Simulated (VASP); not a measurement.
# HfRu (Pm-3m) in VASP: a series of runs, part 2 of 2

VASP 6.6.1. Earlier steps stand in the parts before.

## (4) Relaxation of cell and atoms, r2SCAN, target pressure 40 GPa, at which the enthalpy is minimised

The input, POSCAR:

```
HfRu
1.0
    3.2300000000      0.0000000000      0.0000000000
    0.0000000000      3.2300000000      0.0000000000
    0.0000000000      0.0000000000      3.2300000000
Hf Ru
1 1
Direct
    0.0000000000      0.0000000000      0.0000000000
    0.5000000000      0.5000000000      0.5000000000
```

The input, INCAR.step1:

```
PREC = Accurate
ENCUT = 600
ISMEAR = 1
SIGMA = 0.05
LREAL = False
LASPH = True
NELM = 80
GGA = PE
ALGO = Normal
EDIFF = 1E-4
LWAVE = True
LCHARG = False
```

The input, INCAR.step2:

```
PREC = Accurate
ENCUT = 600
EDIFF = 1E-6
ISMEAR = 1
SIGMA = 0.05
LREAL = False
LASPH = True
NELM = 80
ALGO = Normal
ISIF = 3
LWAVE = False
LCHARG = False
METAGGA = R2SCAN
LMIXTAU = True
IBRION = 2
NSW = 80
EDIFFG = -0.01
PSTRESS = 400.0
ISTART = 1
```

The input, KPOINTS:

```
regular mesh
0
Gamma
  7 7 7
```

Potentials or basis: VASP PAW PBE potentials, release 64 (Hf_pv, Ru_pv).

Command:

```sh
$ cat potpaw_PBE.64/Hf_pv/POTCAR potpaw_PBE.64/Ru_pv/POTCAR > POTCAR
$ cp INCAR.step1 INCAR
$ mpirun -np 1 vasp_std > vasp.out
$ cp INCAR.step2 INCAR
$ mpirun -np 1 vasp_std > vasp.out
```

OUTCAR:

```text
PREC = Accurate
   ENCUT = 600
   EDIFF = 1E-6
   ISMEAR = 1
   LREAL = False
   LASPH = True
   NELM = 80
   ISIF = 3
   METAGGA = R2SCAN
   IBRION = 2
   NSW = 80
   EDIFFG = -0.01
   PSTRESS = 400.0
   ISTART = 1

 ion  position               nearest neighbor table
   1  0.000  0.000  0.000-   2 2.80   2 2.80   2 2.80   2 2.80   2 2.80   2 2.80   2 2.80   2 2.80

   2  0.500  0.500  0.500-   1 2.80   1 2.80   1 2.80   1 2.80   1 2.80   1 2.80   1 2.80   1 2.80

  LATTYP: Found a simple cubic cell.
 ALAT       =     3.2300000000

  Lattice vectors:

 A1 = (   3.2300000000,   0.0000000000,   0.0000000000)
 A2 = (   0.0000000000,   3.2300000000,   0.0000000000)
 A3 = (   0.0000000000,   0.0000000000,   3.2300000000)

Analysis of symmetry for initial positions (statically):
=====================================================================
[... 664 lines left out ...]
  energy  without entropy=      -72.0984490227  energy(sigma->0) =      -72.09893021

  enthalpy is  TOTEN    =       -64.5849672106 eV   P V=        7.5142035864

[... ionic steps 4 to 13 ...]

--------------------------------------- Ionic step       14  -------------------------------------------

 number of electron      24.0000003 magnetization

------------------------ aborting loop because EDIFF is reached ----------------------------------------
[... 71 lines left out ...]
--------------------------------------- Ionic step       16  -------------------------------------------

 number of electron      24.0000003 magnetization

 Free energy of the ion-electron system (eV)
  ---------------------------------------------------
  ext. energy  EPLUGINS =         0.00000000
  ---------------------------------------------------
  free energy    TOTEN  =       -71.91040948 eV

  energy without entropy =      -71.90970780  energy(sigma->0) =      -71.91017558

 E-fermi :  10.2392     XC(G=0): -14.6889

 val. band max:       10.1118754585   @ k =   0.4286   0.4286   0.1429
 cond. band min:      10.2548335970   @ k =   0.4286   0.1429   0.0000
 fundamental gap:      0.1429581385
 Fermi energy:        10.2391910277

 k-point     1 :       0.0000    0.0000    0.0000
  band No.  band energies     occupation
      1     -33.9078      2.00000
      2     -33.9078      2.00000
      3     -33.9078      2.00000
      4     -21.0310      2.00000
      5     -21.0310      2.00000
      6     -21.0310      2.00000
[... 402 lines left out ...]
  energy  without entropy=      -71.9097078017  energy(sigma->0) =      -71.91017558

  enthalpy is  TOTEN    =       -64.6145463706 eV   P V=        7.2958631050

 reached required accuracy - stopping structural energy minimisation
```

OSZICAR.step1:

```text
N       E                     dE             d eps       ncg     rms          rms(c)
DAV:   1     0.170469514851E+03    0.17047E+03   -0.15788E+04   640   0.170E+03
DAV:   2    -0.184515614931E+02   -0.18892E+03   -0.18649E+03   784   0.421E+02
DAV:   3    -0.216005639663E+02   -0.31490E+01   -0.31455E+01   776   0.520E+01
DAV:   4    -0.216239911266E+02   -0.23427E-01   -0.23423E-01   800   0.463E+00
DAV:   5    -0.216242878986E+02   -0.29677E-03   -0.29676E-03   800   0.403E-01    0.628E+01
DAV:   6    -0.209731406724E+02    0.65115E+00   -0.16869E+00   672   0.113E+01    0.338E+01
DAV:   7    -0.211231613082E+02   -0.15002E+00   -0.49345E+00   744   0.973E+00    0.177E+01
DAV:   8    -0.207611940184E+02    0.36197E+00   -0.29470E+00   768   0.959E+00    0.286E+00
DAV:   9    -0.207544688321E+02    0.67252E-02   -0.87211E-02   720   0.264E+00    0.179E+00
DAV:  10    -0.207540411401E+02    0.42769E-03   -0.29904E-03   816   0.330E-01    0.258E-01
DAV:  11    -0.207540384311E+02    0.27090E-05   -0.13469E-04   488   0.918E-02
   1 F= -.20754038E+02 E0= -.20754019E+02  d E =-.576007E-04
```

Wall time 5 min (1 thread of Intel Xeon Platinum 8559C (Emerald Rapids), shared host); peak memory 0.19 GiB.

What came out:

```
Free energy                                                : -71.9104 eV
Relaxed volume                                             : 14.61 Å³/atom
Relaxed cell                                               : a = 3.080 Å, b = 3.080 Å, c = 3.080 Å, α = 90.00°, β = 90.00°, γ = 90.00°
Space group after relaxing (to 0.1 Å)                      : Pm-3m (No. 221)
Energy change on relaxing (the run minimises the enthalpy) : +241.5 meV/atom
Ionic steps                                                : 16
Pressure after relaxing                                    : 40.0 GPa
Band gap on the k mesh                                     : zero (bands 12 and 13 overlap by 1.45 eV)
```

The path:
| step | energy change (eV) | largest force (eV/Å) | pressure (GPa) | volume (Å³) |
| --- | --- | --- | --- | --- |
| 1 | 0.0000 | 0.0000 | -0.57 | 33.70 |
| 2 | 17.0599 | 0.0000 | 589.17 | 16.88 |
| 3 | 0.2943 | 0.0000 | 29.58 | 30.10 |
| 4 | 0.3986 | 0.0000 | 35.53 | 29.58 |
| 5 | 0.4849 | 0.0000 | 40.13 | 29.22 |
| 6 | 0.4639 | 0.0000 | 39.02 | 29.30 |
| 7 | 0.4655 | 0.0000 | 39.08 | 29.29 |
| 8 | 0.4705 | 0.0000 | 39.35 | 29.27 |
| 9 | 0.4705 | 0.0000 | 39.36 | 29.27 |
| 10 | 0.4708 | 0.0000 | 39.41 | 29.27 |
| 11 | 0.4713 | 0.0000 | 39.39 | 29.27 |
| 12 | 0.4723 | 0.0000 | 39.44 | 29.27 |
| 13 | 0.4743 | 0.0000 | 39.54 | 29.26 |
| 14 | 0.4784 | 0.0000 | 39.76 | 29.24 |
| 15 | 0.4866 | 0.0000 | 40.18 | 29.21 |
| 16 | 0.4831 | 0.0000 | 40.01 | 29.22 |

Final structure:
```yaml
crystal:
  lattice:
    - [3.08018, 0.00000, 0.00000]
    - [0.00000, 3.08018, 0.00000]
    - [0.00000, 0.00000, 3.08018]
  atoms:
    - { symbol: Hf, position: [0.00000, 0.00000, 0.00000] }
    - { symbol: Ru, position: [0.50000, 0.50000, 0.50000] }
```

Levels at points of the mesh, in eV from the Fermi level:
```tsv
k point	band 9	band 10	band 11	band 12	band 13	band 14	band 15	band 16
(0.00, 0.00, 0.00)	-6.22	-2.06	-2.06	-2.06	2.65	2.65	6.94	6.94
```

Caveat: the cell is relaxed towards a set pressure, so the run minimises the enthalpy, not the energy; the PAW data sets were made with another functional, which shifts forces and pressure a little; spin-orbit coupling is left out, which moves the levels of the heavy elements.

## (5) Relaxation of cell and atoms, r2SCAN, target pressure 60 GPa, at which the enthalpy is minimised

POSCAR is that of step 4.

Edit INCAR.step1 of step 4 so:

```diff
@@ -6,3 +6,3 @@
 LASPH = True
-NELM = 80
+NELM = 60
 GGA = PE
```

The input, INCAR.step2:

```
PREC = Accurate
ENCUT = 600
EDIFF = 1E-7
ISMEAR = 1
SIGMA = 0.05
LREAL = False
LASPH = True
NELM = 60
ALGO = Normal
ISIF = 3
LWAVE = False
LCHARG = False
METAGGA = R2SCAN
LMIXTAU = True
IBRION = 2
NSW = 80
EDIFFG = -0.01
PSTRESS = 600.0
ISTART = 1
```

The input, KPOINTS:

```
Automatic mesh
0
Gamma
  7 7 7
```

Command:

```sh
$ cat potpaw_PBE.64/Hf_pv/POTCAR potpaw_PBE.64/Ru_pv/POTCAR > POTCAR
$ cp INCAR.step1 INCAR
$ mpirun -np 1 vasp_std > vasp.out
$ cp INCAR.step2 INCAR
$ mpirun -np 1 vasp_std > vasp.out
```

It took 4.6 min on 1 thread of Intel Xeon Platinum 8559C (Emerald Rapids), shared host; peak memory 0.19 GiB.

Results (log left out):

```
Free energy                                                : -71.4176 eV
Relaxed volume                                             : 13.82 Å³/atom
Relaxed cell                                               : a = 3.023 Å, b = 3.023 Å, c = 3.023 Å, α = 90.00°, β = 90.00°, γ = 90.00°
Space group after relaxing (to 0.1 Å)                      : Pm-3m (No. 221)
Energy change on relaxing (the run minimises the enthalpy) : +488.0 meV/atom
Ionic steps                                                : 8
Pressure after relaxing                                    : 60.1 GPa
Band gap on the k mesh                                     : zero (bands 12 and 13 overlap by 1.83 eV)
```

The path:
```tsv
step	energy change (eV)	largest force (eV/Å)	pressure (GPa)	volume (Å³)
1	0.0000	0.0000	-0.52	33.70
2	58.2789	0.0000	2137.96	11.21
3	0.3743	0.0000	34.17	29.69
4	0.5639	0.0000	44.17	28.91
5	0.9131	0.0000	57.28	27.81
6	0.9916	0.0000	60.79	27.59
7	0.9074	0.0000	57.01	27.82
8	0.9759	0.0000	60.10	27.63
```

Final structure:
```xyz
2
Lattice="3.0233 0.0000 0.0000 0.0000 3.0233 0.0000 0.0000 0.0000 3.0233" Properties=species:S:1:pos:R:3 pbc="T T T"
Hf    0.0000    0.0000    3.0233
Ru    1.5117    1.5117    1.5117
```

Levels at points of the mesh, in eV from the Fermi level:
```csv
k point,band 8,band 9,band 10,band 11,band 12,band 13,band 14,band 15,band 16
"(0.00, 0.00, 0.00)",-6.74,-6.74,-2.22,-2.22,-2.22,2.74,2.74,7.37,7.37
```

Caveat: the cell is relaxed towards a set pressure, so the run minimises the enthalpy, not the energy; the volume moved by over 15 % at a fixed basis, so the end points are rough; the PAW data sets were made with another functional, which shifts forces and pressure a little; spin-orbit coupling is left out, which moves the levels of the heavy elements.

## (6) The runs side by side

```tsv
cell	gap on the mesh (eV)	pressure (GPa)
relaxed	none	0.0
relaxed to 20 GPa	none	20.0
relaxed to 40 GPa	none	40.0
relaxed to 60 GPa	none	60.1
```

Alike in all rows: task relaxation of cell and atoms; level r2SCAN; potentials or basis VASP PAW PBE potentials, release 64 (Hf_pv, Ru_pv); no spin polarisation; k mesh 7 × 7 × 7; cutoff (eV) 600; smearing methfessel-paxton 0.05 eV.

Caveats: the PAW data sets were made with another functional, which shifts forces and pressure a little; spin-orbit coupling is left out, which moves the levels of the heavy elements; the cell is relaxed towards a set pressure, so the run minimises the enthalpy, not the energy (at least some runs); the volume moved by over 15 % at a fixed basis, so the end points are rough (at least some runs).

Absolute energies hang on the potentials; compare differences alone.
